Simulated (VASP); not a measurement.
# PmTe with PBEsol: from relaxation to properties, part 2 of 5

Aim: relax PmTe, then compute properties on the relaxed cell. The cell is invented: it takes the structure of a Materials Project entry for PmS (space group 225 there), with some of its atoms replaced by other elements, volume scaled by an estimate. It may not be a known or stable phase.

VASP 6.6.1, plane waves and PAW; the level of theory is named at each step.

Still holding for the runs below: The cell holds one magnetic atom, so no antiferromagnetic order fits into it. The k-mesh is coarse for a metal. Without U or exact exchange the f electrons of Pm come out too delocalised, which can shrink the cell and pin f bands at the Fermi level.

So far, moment of the cell, from the last line of the log (μB): step 2 (full relaxation (PBEsol)) 4.86. The relaxed cell has a = 6.313 Å (conventional setting).

### 3. Second relaxation

Level of this step: PBEsol, spin-polarised from a ferromagnetic start (one magnetic atom a cell); plane waves and PAW (Pm, Te); invented cell (VASP).

A relaxation keeps the plane waves of the cell it began with, so it is repeated from the new cell, on a basis made for it. The mesh changes with the cell too.

INCAR reads:

```
SYSTEM = PmTe
PREC = Accurate
ENCUT = 450
EDIFF = 1E-06
NELM = 100
ISMEAR = 0
SIGMA = 0.05
LREAL = .FALSE.
ALGO = Normal
GGA = PS
ISPIN = 2
MAGMOM = 4 0
LMAXMIX = 6
LORBIT = 11
LWAVE = .FALSE.
LCHARG = .FALSE.
IBRION = 2
NSW = 60
ISIF = 3
EDIFFG = -0.01
```

POSCAR reads:

```
PmTe
1.0
    0.0000000000      3.1564414157      3.1564414157
    3.1564414157      0.0000000000      3.1564414157
    3.1564414157      3.1564414157      0.0000000000
Pm Te
1 1
Direct
    0.0000000000      0.0000000000      0.0000000000
    0.5000000000      0.5000000000      0.5000000000
```

KPOINTS reads:

```
Automatic mesh
0
Gamma
7 7 7
0 0 0
```

PAW data sets: Pm and Te (PBE family, release 64).

On the command line:

```bash
$ mpirun -np 1 vasp_std
```

Output:

```text
[banner, memory and clock lines left out]
running    1 mpi-ranks, on    1 nodes
 distrk:  each k-point on    1 cores,    1 groups
 distr:  one band on    1 cores,    1 groups

 POSCAR found type information on POSCAR PmTe
 POSCAR found :  2 types and       2 ions
 [... a notice as in an earlier step ...]

 LDA part: xc-table for (Slater+PW92), standard interpolation
 POSCAR, INCAR and KPOINTS ok, starting setup
 FFT: planning ... GRIDC
 FFT: planning ... GRID_SOFT
 FFT: planning ... GRID
 WAVECAR not read
 entering main loop
       N       E                     dE             d eps       ncg     rms          rms(c)
DAV:   1     0.156736977777E+03    0.15674E+03   -0.77741E+03  1280   0.152E+03
DAV:   2     0.551371355409E+01   -0.15122E+03   -0.14333E+03  1640   0.251E+02
DAV:   3    -0.125307653026E+02   -0.18044E+02   -0.17847E+02  1976   0.113E+02
DAV:   4    -0.132549113733E+02   -0.72415E+00   -0.72146E+00  1960   0.207E+01
DAV:   5    -0.132989821367E+02   -0.44071E-01   -0.44017E-01  1920   0.438E+00    0.288E+01
DAV:   6    -0.157795165759E+02   -0.24805E+01   -0.89401E+00  1776   0.328E+01    0.155E+01
DAV:   7    -0.151178079790E+02    0.66171E+00   -0.11427E+01  2096   0.371E+01    0.152E+01
DAV:   8    -0.147658386535E+02    0.35197E+00   -0.44582E+00  2048   0.171E+01    0.761E+00
DAV:   9    -0.147918537793E+02   -0.26015E-01   -0.84805E-01  2104   0.787E+00    0.332E+00
DAV:  10    -0.147309154610E+02    0.60938E-01   -0.17846E-01  1960   0.344E+00    0.101E+00
DAV:  11    -0.147326034500E+02   -0.16880E-02   -0.77490E-02  2200   0.186E+00    0.809E-01
DAV:  12    -0.147419946156E+02   -0.93912E-02   -0.19494E-02  2040   0.111E+00    0.484E-01
DAV:  13    -0.147396307870E+02    0.23638E-02   -0.21442E-03  2040   0.303E-01    0.292E-01
DAV:  14    -0.147396055612E+02    0.25226E-04   -0.89291E-04  1984   0.255E-01    0.112E-01
DAV:  15    -0.147395866368E+02    0.18924E-04   -0.20738E-04  2200   0.136E-01    0.465E-02
DAV:  16    -0.147395825995E+02    0.40373E-05   -0.31822E-05  1984   0.448E-02    0.249E-02
DAV:  17    -0.147395788294E+02    0.37701E-05   -0.11885E-05  1688   0.314E-02    0.735E-03
DAV:  18    -0.147395783821E+02    0.44727E-06   -0.18948E-06  1048   0.139E-02
   1 F= -.14739578E+02 E0= -.14731139E+02  d E =-.147396E+02  mag=     4.8569
 curvature:   0.00 expect dE= 0.000E+00 dE for cont linesearch  0.000E+00
 trial: gam= 0.00000 g(F)=  0.751E-60 g(S)=  0.266E-05 ort = 0.000E+00 (trialstep = 0.100E+01)
 search vector abs. value=  0.266E-05
 reached required accuracy - stopping structural energy minimisation
```

The job ended after 52 s (1 MPI rank of Intel Xeon Platinum 8488C (Sapphire Rapids), shared host; peak memory 0.22 GiB).

From OUTCAR (step 3):

```text
  LATTYP: Found a face centered cubic cell.
 ALAT       =     6.3128828314

The static configuration has the point symmetry O_h .

 Found     20 irreducible k-points:

   k-points           NKPTS =     20   k-points in BZ     NKDIM =     20   number of bands    NBANDS=     16

   dimension x,y,z NGX =    32 NGY =   32 NGZ =   32
   dimension x,y,z NGXF=    64 NGYF=   64 NGZF=   64

   ENCUT  =  450.0 eV  33.07 Ry    5.75 a.u.   7.72  7.72  7.72*2*pi/ulx,y,z

   NELECT =      21.0000    total number of electrons

 E-fermi :   6.9553

 spin component 1
 k-point     1 :       0.0000    0.0000    0.0000
  band No.  band energies     occupation
    ...
      8       5.0159      1.00000
      9       6.7823      1.00000
     10       6.7823      1.00000
     11       6.7824      1.00000
     12       6.9077      0.91086
     13       7.4678      0.00000
     14       7.5126      0.00000
     15       7.5128      0.00000
     16       7.5128      0.00000

 k-point     2 :       0.1429    0.0000    0.0000
  band No.  band energies     occupation
    ...
      8       4.6298      1.00000
      9       6.7343      1.00000
     10       6.7343      1.00000
     11       6.7833      1.00000
     12       6.8265      0.99986
     13       7.0883      0.00008
     14       7.1335      0.00000
     15       7.1335      0.00000
     16       7.8566      0.00000

 k-point     3 :       0.2857    0.0000    0.0000
  band No.  band energies     occupation
    ...
      8       3.9880      1.00000
      9       6.6797      1.00000
     10       6.6797      1.00000
     11       6.7618      1.00000
     12       6.7861      1.00000
     13       6.9905      0.15996
     14       6.9905      0.15993
     15       7.0503      0.00360
     16       8.3331      0.00000

 k-point     4 :       0.4286    0.0000    0.0000
  band No.  band energies     occupation
    ...
     10       6.6559      1.00000
     11       6.7853      1.00000
     12       6.7881      1.00000
     13       6.9511      0.54772
     14       6.9511      0.54766
     15       7.0606      0.00145
     16       9.1103      0.00000

  Total       -0.0060596     -0.0060596     -0.0060596      0.0000000     -0.0000000      0.0000000
  in kB       -0.1543588     -0.1543588     -0.1543588      0.0000000     -0.0000000      0.0000000
  external PRESSURE =      -0.1543588 kB  Pullay stress =       0.0000000 kB

  energy-cutoff  :      450.00
  volume of cell :       62.90
      direct lattice vectors                 reciprocal lattice vectors
     0.000000000  3.156441416  3.156441416    -0.158406235  0.158406235  0.158406235
     3.156441416  0.000000000  3.156441416     0.158406235 -0.158406235  0.158406235
     3.156441416  3.156441416  0.000000000     0.158406235  0.158406235 -0.158406235

 POSITION                                       TOTAL-FORCE (eV/Angst)
 -----------------------------------------------------------------------------------
      0.00000      0.00000      0.00000         0.000000     -0.000000     -0.000000
      3.15644      3.15644      3.15644        -0.000000      0.000000      0.000000
 -----------------------------------------------------------------------------------
    total drift:                                0.000000     -0.000000     -0.000000

  FREE ENERGIE OF THE ION-ELECTRON SYSTEM (eV)
  ---------------------------------------------------
  free  energy   TOTEN  =       -14.7395783821 eV

  energy  without entropy=      -14.7226996251  energy(sigma->0) =      -14.73113900

 total charge
# of ion       s       p       d       f       tot
--------------------------------------------------
    1        1.994   5.547   0.396   4.485  12.422
    2        1.342   2.140   0.027   0.000   3.508
--------------------------------------------------
tot          3.335   7.687   0.423   4.485  15.930

 magnetization (x)
# of ion       s       p       d       f       tot
--------------------------------------------------
    1       -0.014   0.003   0.084   4.442   4.514
    2       -0.008  -0.062   0.013   0.000  -0.056
--------------------------------------------------
tot         -0.022  -0.059   0.097   4.442   4.458

[... 2 parts as in an earlier step ...]

[... 11 further parts left out ...]
```

CONTCAR:

```
PmTe
   1.00000000000000
     0.0000000000000000    3.1564414156999998    3.1564414156999998
     3.1564414156999998    0.0000000000000000    3.1564414156999998
     3.1564414156999998    3.1564414156999998    0.0000000000000000
  Pm              Te
     1     1
Direct
     0.0000000000000000    0.0000000000000000    0.0000000000000000
     0.5000000000000000    0.5000000000000000    0.5000000000000000
```

Little changed from the start: no atom moved by 0.005 Å and no cell edge by 0.1 %.

Numbers from this step:

- irreducible k-points: 20
- free energy (TOTEN): -14.74 eV
- energy at zero smearing: -14.73 eV
- Fermi energy: 6.955 eV
- pressure: -0.01544 GPa
- SCF cycles over all ionic steps: 18

It ends with forces that vanish by symmetry and a pressure of -0.02 GPa. The volume moved by under 0.01 %: the run met its threshold at the first step.

### 4. Single point with fields (PBEsol)

A single point on the relaxed cell gives a clean self-consistent state, with density, ELF and potential written out.

Changes to INCAR since step 3:

```diff
@@ -15,6 +15,5 @@
 LWAVE = .FALSE.
-LCHARG = .FALSE.
-IBRION = 2
-NSW = 60
-ISIF = 3
-EDIFFG = -0.01
+LCHARG = .TRUE.
+ISIF = 2
+LELF = .TRUE.
+LVHAR = .TRUE.
```

POSCAR is that of step 3.

KPOINTS is that of step 3.

On the command line:

```bash
$ mpirun -np 1 vasp_std
```

Output:

```text
[... set-up lines as in an earlier step ...]
 entering main loop
       N       E                     dE             d eps       ncg     rms          rms(c)
[... 18 cycles as in an earlier step ...]
   1 F= -.14739578E+02 E0= -.14731139E+02  d E =-.168788E-01  mag=     4.8569
```

Elapsed: 62 s, on 1 MPI rank; peak memory 0.22 GiB.

OUTCAR, selected parts (step 4):

```text
The static configuration has the point symmetry O_h .

 Found     20 irreducible k-points:

   NELECT =      21.0000    total number of electrons

 E-fermi :   6.9553

[... 27 parts as in an earlier step ...]
```

With spin, VASP writes an ELF for each channel.

Numbers from this step:

```
SCF cycles : 18
```

Valence electrons inside each PAW sphere by angular momentum. Sphere charges, by row:

```csv
atom,s (e),p (e),d (e),f (e),tot (e)
Pm1,1.994,5.547,0.396,4.485,12.42
Te2,1.342,2.14,0.027,0,3.508
```

Spin density in the ac plane of the conventional cell at fractional y = 0.000, with atoms of Pm and Te within 0.2 Å of it.

Values in e/Å³, 10 rows by 16 columns, each cell a mean:
```
3.5 1.5 0.2 0.0 0.0 0.0 0.0 0.0 0.0 0.0 0.0 0.0 0.0 0.1 0.7 2.8
0.1 0.1 0.0 0.0 0.0 0.0 0.0 0.0 0.0 0.0 0.0 0.0 0.0 0.0 0.1 0.1
0.0 0.0 0.0 0.0 0.0 0.0 0.0 0.0 0.0 0.0 0.0 0.0 0.0 0.0 0.0 0.0
0.0 0.0 0.0 0.0 0.0 0.0 0.1 0.4 0.4 0.2 0.1 0.0 0.0 0.0 0.0 0.0
0.0 0.0 0.0 0.0 0.0 0.1 0.9 3.9 5.0 2.0 0.2 0.0 0.0 0.0 0.0 0.0
0.0 0.0 0.0 0.0 0.0 0.1 0.7 2.8 3.5 1.5 0.2 0.0 0.0 0.0 0.0 0.0
0.0 0.0 0.0 0.0 0.0 0.0 0.1 0.1 0.1 0.1 0.0 0.0 0.0 0.0 0.0 0.0
0.0 0.0 0.0 0.0 0.0 0.0 0.0 0.0 0.0 0.0 0.0 0.0 0.0 0.0 0.0 0.0
0.4 0.2 0.1 0.0 0.0 0.0 0.0 0.0 0.0 0.0 0.0 0.0 0.0 0.0 0.1 0.4
5.0 2.0 0.2 0.0 0.0 0.0 0.0 0.0 0.0 0.0 0.0 0.0 0.0 0.1 0.9 3.9
```
Columns run along a (6.3 Å), rows up along c (6.3 Å), edges of the conventional cell, whose origin can differ from the input's. Atoms in or near the plane, at fractional coordinates: Pm at (0.00, 0.00), Pm at (0.50, 0.50), Te at (0.50, 0.00), Te at (0.00, 0.50).

ELF of down spins in the ac plane of the conventional cell at fractional y = 0.000, with atoms of Pm and Te within 0.2 Å of it. It is the smooth field of the valence electrons, not physical close to the nuclei.

Ten even steps from '0' (0.07) to '9' (0.87), each cell a mean:
```
699427996689942797
997227999899841599
762015899999730157
210003577776410012
444200122221001344
998620024431004789
999840279985116999
789941699898327998
579942796389427986
689942797699427996
899841599997227999
999730157762015899
776410012210003577
221001344444200122
431004789998620024
985116999999840279
898327998789941699
389427986579942796
```
Columns run along a (6.3 Å), rows up along c (6.3 Å), edges of the conventional cell, whose origin can differ from the input's. Atoms in or near the plane, at fractional coordinates: Pm at (0.00, 0.00), Pm at (0.50, 0.50), Te at (0.50, 0.00), Te at (0.00, 0.50).

ELF of up spins in the ac plane of the conventional cell at fractional y = 0.000, with atoms of Pm and Te within 0.2 Å of it. It is the smooth field of the valence electrons, not physical close to the nuclei.

Values, 10 rows by 16 columns, each cell a mean:
```
0.68 0.77 0.55 0.19 0.43 0.79 0.81 0.71 0.67 0.78 0.83 0.63 0.22 0.36 0.72 0.72
0.44 0.40 0.22 0.12 0.31 0.62 0.75 0.79 0.80 0.78 0.70 0.45 0.16 0.15 0.34 0.43
0.43 0.40 0.34 0.23 0.17 0.20 0.25 0.29 0.30 0.27 0.22 0.17 0.19 0.29 0.38 0.43
0.82 0.82 0.76 0.52 0.18 0.20 0.48 0.58 0.58 0.55 0.33 0.13 0.35 0.70 0.81 0.82
0.59 0.75 0.83 0.65 0.23 0.39 0.73 0.69 0.58 0.76 0.56 0.21 0.45 0.81 0.81 0.65
0.67 0.78 0.83 0.63 0.22 0.36 0.72 0.72 0.68 0.77 0.55 0.19 0.43 0.79 0.81 0.71
0.80 0.78 0.70 0.45 0.16 0.15 0.34 0.43 0.44 0.40 0.22 0.12 0.31 0.62 0.75 0.79
0.30 0.27 0.22 0.17 0.19 0.29 0.38 0.43 0.43 0.40 0.34 0.23 0.17 0.20 0.25 0.29
0.58 0.55 0.33 0.13 0.35 0.70 0.81 0.82 0.82 0.82 0.76 0.52 0.18 0.20 0.48 0.58
0.58 0.76 0.56 0.21 0.45 0.81 0.81 0.65 0.59 0.75 0.83 0.65 0.23 0.39 0.73 0.69
```
Columns run along a (6.3 Å), rows up along c (6.3 Å), edges of the conventional cell, whose origin can differ from the input's. Atoms in or near the plane, at fractional coordinates: Pm at (0.00, 0.00), Pm at (0.50, 0.50), Te at (0.50, 0.00), Te at (0.00, 0.50).

In this run the pressure is -0.02 GPa, small enough to go on.

(Continued in part 3 of 5.)

[Lines on the potential files, build, host, timing and source positions are cut from VASP's logs without a mark.]

[Logs are printed without paths, hosts, clocks, repeated set-up lines and the standing remarks that a program may print on its own settings, such as how far it seeks lower states.]

[Hosts, paths, dates, database ids (printed as entryN), source tags and the programs' standing remarks are cut or masked in the printed files.]

[A measured line is paired with the nearest computed mode of its activity, which favours agreement.]

[In band tables of VASP the shares of atoms and orbitals are scaled to a sum of 1 inside the atoms' spheres.]
